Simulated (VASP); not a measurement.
# LuBi2BrO4 (P1) in VASP: single point with r2SCAN

Aim: the single point of LuBi2BrO4 with r2SCAN.

Everything below comes from runs of VASP 6.6.1. Logs are shortened: lines on timing, memory, paths and dates and some standing lists are left out, and cuts for length are marked.

## 1. The cell of the first run

The typed cell holds 8 atoms: a = 3.853 Å, b = 3.863 Å, c = 9.174 Å, α = 89.96°, β = 90.00°, γ = 90.17°.

## 2. Single point, r2SCAN

The input, POSCAR:

```
LuBi2BrO4
1.0
    3.8525970000     -0.0056230000     -0.0000840000
   -0.0056230000      3.8634660000      0.0014720000
   -0.0001990000      0.0034950000      9.1740640000
Lu Bi O Br
1 2 4 1
Direct
    0.0107230000      0.9346880000      0.9771710000
    0.4555930000      0.4620280000      0.7160890000
    0.4439540000      0.5396370000      0.2686850000
    0.5828310000      0.0034720000      0.8649930000
    0.9783990000      0.4433610000      0.8467740000
    0.5042500000      0.0044270000      0.1709890000
    0.0421120000      0.5114920000      0.1048990000
    0.0240530000      0.0518780000      0.4860620000
```

The input, INCAR.step1:

```
SYSTEM = LuBi2BrO4
PREC = Accurate
ENCUT = 520
ISMEAR = -1
SIGMA = 0.1
LREAL = .FALSE.
LASPH = .TRUE.
NELM = 60
NBANDS = 53
GGA = PE
ALGO = Normal
EDIFF = 1E-4
LWAVE = .TRUE.
LCHARG = .FALSE.
```

The input, INCAR.step2:

```
SYSTEM = LuBi2BrO4
PREC = Accurate
ENCUT = 520
EDIFF = 1E-6
ISMEAR = -1
SIGMA = 0.1
LREAL = .FALSE.
LASPH = .TRUE.
NELM = 60
ALGO = Normal
ISIF = 2
LWAVE = .FALSE.
LCHARG = .FALSE.
METAGGA = R2SCAN
LMIXTAU = .TRUE.
NBANDS = 53
ISTART = 1
```

The input, KPOINTS:

```
Automatic mesh
0
Gamma
  5 5 2
  0.5 0.5 0
```

Potentials or basis: VASP PAW PBE potentials, release 64 (Lu, Bi_d, O, Br).

Command:

```console
$ cat potpaw_PBE.64/Lu/POTCAR potpaw_PBE.64/Bi_d/POTCAR potpaw_PBE.64/O/POTCAR potpaw_PBE.64/Br/POTCAR > POTCAR
$ cp INCAR.step1 INCAR
$ mpirun -np 1 vasp_std > vasp.out
$ cp INCAR.step2 INCAR
$ mpirun -np 1 vasp_std > vasp.out
```

OUTCAR:

```text
SYSTEM = LuBi2BrO4
   PREC = Accurate
   ENCUT = 520
   EDIFF = 1E-6
   ISMEAR = -1
   LREAL = .FALSE.
   LASPH = .TRUE.
   NELM = 60
   ISIF = 2
   METAGGA = R2SCAN
   ISTART = 1

 ion  position               nearest neighbor table
   1  0.011  0.935  0.977-   4 1.96   7 2.01   5 2.25   5 2.30   4 2.45   7 2.52   6 2.62   6 2.65
                             2 3.47   3 3.50   2 3.58   2 3.69   3 3.77   2 3.81
   2  0.456  0.462  0.716-   5 2.20   4 2.29   5 2.35   4 2.55   8 3.12   1 3.47   1 3.58   1 3.69
                             1 3.81
   3  0.444  0.540  0.269-   6 2.02   7 2.16   6 2.27   7 2.75   8 3.18   8 3.25   1 3.50   1 3.77

   4  0.583  0.003  0.865-   1 1.96   2 2.29   1 2.45   2 2.55
   5  0.978  0.443  0.847-   2 2.20   1 2.25   1 2.30   2 2.35
   6  0.504  0.004  0.171-   3 2.02   3 2.27   1 2.62   1 2.65
   7  0.042  0.511  0.105-   1 2.01   3 2.16   1 2.52   3 2.75
   8  0.024  0.052  0.486-   2 3.12   3 3.18   3 3.25

  LATTYP: Found a triclinic cell.
 ALAT       =     3.8634703724
 B/A-ratio  =     0.9971866568
 C/A-ratio  =     2.3745658136
 COS(alpha) =     0.0000440510
 COS(beta)  =     0.0007620010
 COS(gamma) =     0.0029149657

  Lattice vectors:

 A1 = (  -0.0056230000,   3.8634660000,   0.0014720000)
 A2 = (  -3.8525970000,   0.0056230000,   0.0000840000)
 A3 = (  -0.0001990000,   0.0034950000,   9.1740640000)

Analysis of symmetry for initial positions (statically):
=====================================================================
 Subroutine PRICEL returns:
 Original cell was already a primitive cell.

 Routine SETGRP: Setting up the symmetry group for a
 triclinic supercell.

 Subroutine GETGRP returns: Found  1 space group operations
 (whereof  1 operations were pure point group operations)
 out of a pool of  2 trial point group operations.

The static configuration has the point symmetry C_1 .

Analysis of symmetry for dynamics (positions and initial velocities):
=====================================================================
 Subroutine PRICEL returns:
 Original cell was already a primitive cell.

 Routine SETGRP: Setting up the symmetry group for a
 triclinic supercell.

 Subroutine GETGRP returns: Found  1 space group operations
 (whereof  1 operations were pure point group operations)
 out of a pool of  2 trial point group operations.

The dynamic configuration has the point symmetry C_1 .

 Subroutine INISYM returns: Found  1 space group operations
 (whereof  1 operations are pure point group operations),
 and found     1 'primitive' translations

[... 113 lines left out ...]
   ISYM   =      2    0-nonsym 1-usesym 2-fastsym
   POTIM  = 0.5000    time-step for ionic-motion
   TEBEG  =    0.0;   TEEND  =   0.0 temperature during run
   PSTRESS=    0.0 pullay stress
   NELECT =      86.0000    total number of electrons
   NUPDOWN=      -1.0000    fix difference up-down
   EMIN   =  10.00;   EMAX   =-10.00  energy-range for DOS
   EFERMI =   0.00;   METHOD = LEGACY
   ISMEAR =    -1;   SIGMA  =   0.10  broadening in eV -4-tet -1-fermi 0-gaus
   EFERMI_NEDOS =   21; number of points for ismear=-14 and -15
   IALGO  =     38    algorithm
   IMIX   =      4    mixing-type and parameters
     AMIX     =   0.40;   BMIX     =  1.00
     AMIX_MAG =   1.60;   BMIX_MAG =  1.00
  volume/ion in A,a.u.               =      17.07       115.19
  Fermi-wavevector in a.u.,A,eV,Ry     =   1.403278  2.651812 26.792459  1.969190
  Thomas-Fermi vector in A             =   2.525956
   LORBIT       =      0    0 simple, 1 ext, 2 COOP (PROOUT), +10 PAW based schemes
   METAGGA = R2SCAN    functional components
   LHFCALC =     F    Hartree Fock is set to
   AEXX    =    0.0000 exact exchange contribution
   IVDW    =     0    specifies the selected vdW correction
   LEPSILON=     F    determine dielectric tensor
   LRPA    =     F    only Hartree local field effects (RPA)
 non-spin polarized calculation
  energy-cutoff  :      520.00
  volume of cell :      136.55
 maximum number of plane-waves:      3696
 NGX is ok and might be reduce to    30
   NGX = 15   NGY = 15   NGZ = 35

 number of electron      85.9999997 magnetization

 Free energy of the ion-electron system (eV)
  ---------------------------------------------------
  ext. energy  EPLUGINS =         0.00000000
  ---------------------------------------------------
  free energy    TOTEN  =      -206.69450722 eV

  energy without entropy =     -206.69450144  energy(sigma->0) =     -206.69450433

 E-fermi :   5.4477     XC(G=0): -11.2042

 val. band max:        4.2671710816   @ k =   0.5000   0.5000   0.5000
 cond. band min:       6.6096584756   @ k =  -0.1000   0.1000  -0.0000
 fundamental gap:      2.3424873939
 Fermi energy:         5.4476931420

 k-point     1 :       0.1000    0.1000    0.0000
  band No.  band energies     occupation
      1     -50.5495      2.00000
      2     -21.1695      2.00000
      3     -20.8298      2.00000
      4     -20.7320      2.00000
      5     -19.4136      2.00000
      6     -19.3080      2.00000
[... 1333 lines left out ...]
     52      12.1768      0.00000
     53      13.2056      0.00000

 [... further k-points ...]

------------------------ aborting loop because EDIFF is reached ----------------------------------------

  FORCE on cell =-STRESS in cart. coord.  units (eV):
  Direction    XX          YY          ZZ          XY          YZ          ZX
  --------------------------------------------------------------------------------------
  -------------------------------------------------------------------------------------
  Total        3.9288687      8.0362528      4.2289087      1.2164421     -4.8292543      1.9636288
  in kB       46.0984841     94.2915377     49.6189344     14.2728460    -56.6629526     23.0397902
  external PRESSURE =      63.3363187 kB  Pullay stress =       0.0000000 kB

 VOLUME and BASIS-vectors are now :
 -----------------------------------------------------------------------------
  energy-cutoff  :      520.00
  volume of cell :      136.55
      direct lattice vectors                 reciprocal lattice vectors
     3.852597000 -0.005623000 -0.000084000     0.259565723  0.000377777  0.000005486
    -0.005623000  3.863466000  0.001472000     0.000377777  0.258835530 -0.000098599
    -0.000199000  0.003495000  9.174064000     0.000002316 -0.000041527  0.109002962

 POSITION                                       TOTAL-FORCE (eV/Angst)
 -----------------------------------------------------------------------------------
      0.03586      3.61449      8.96600         2.656123      2.416125      2.218752
      1.75248      1.78497      6.57009         0.890368     -0.123956      1.807612
      1.70729      2.08331      2.46569         0.091596     -1.587252     -0.740495
      2.24522      0.01316      7.93546        -5.677831     -0.910292     -3.189740
      3.76672      1.71037      7.76893         1.797327      1.421719     -2.509689
      1.94261      0.01487      1.56863         0.693744      1.396537     -1.365447
      0.15934      1.97626      0.96310        -0.055692     -2.190270      3.110744
      0.09228      0.20199      4.45924        -0.395635     -0.422611      0.668264
 -----------------------------------------------------------------------------------
    total drift:                               -0.005807     -0.021990      0.000579

  FREE ENERGIE OF THE ION-ELECTRON SYSTEM (eV)
  ---------------------------------------------------
  free  energy   TOTEN  =      -206.6945072202 eV

  energy  without entropy=     -206.6945014382  energy(sigma->0) =     -206.69450433
```

Wall time 12 min (1 thread of Intel Xeon Platinum 8259CL at 2.50GHz (Skylake/Cascade Lake), shared host); peak memory 0.38 GiB.

What came out:

```yaml
Free_energy: -206.6945 eV
Pressure: 6.3 GPa
Largest_force: 6.576 eV/Å
Band_gap_on_the_k_mesh: 2.34 eV (least direct gap 2.41 eV)
```

Forces on the atoms (eV/Å):
```
Lu   2.656  2.416  2.219
Bi   0.890 -0.124  1.808
Bi   0.092 -1.587 -0.740
O   -5.678 -0.910 -3.190
O    1.797  1.422 -2.510
O    0.694  1.397 -1.365
O   -0.056 -2.190  3.111
Br  -0.396 -0.423  0.668
```

Stress tensor (GPa, compression positive):
```
 4.61  1.43  2.30
 1.43  9.43 -5.67
 2.30 -5.67  4.96
```

Levels at points of the mesh, in eV from the valence-band top:
```tsv
k point	band 41	band 42	band 43	band 44	band 45	band 46
(0.50, 0.50, 0.00)	-0.76	-0.49	0.00	2.48	3.05	3.84
(0.50, 0.50, 0.50)	-0.76	-0.42	0.00	2.41	2.63	4.11
```

Caveat: the cell stands under pressure; the PAW data sets were made with another functional, which shifts forces and pressure a little; spin-orbit coupling is left out, which moves the levels of the heavy elements; a shifted mesh leaves out Γ, where band edges can lie. A k mesh can miss the band edges.
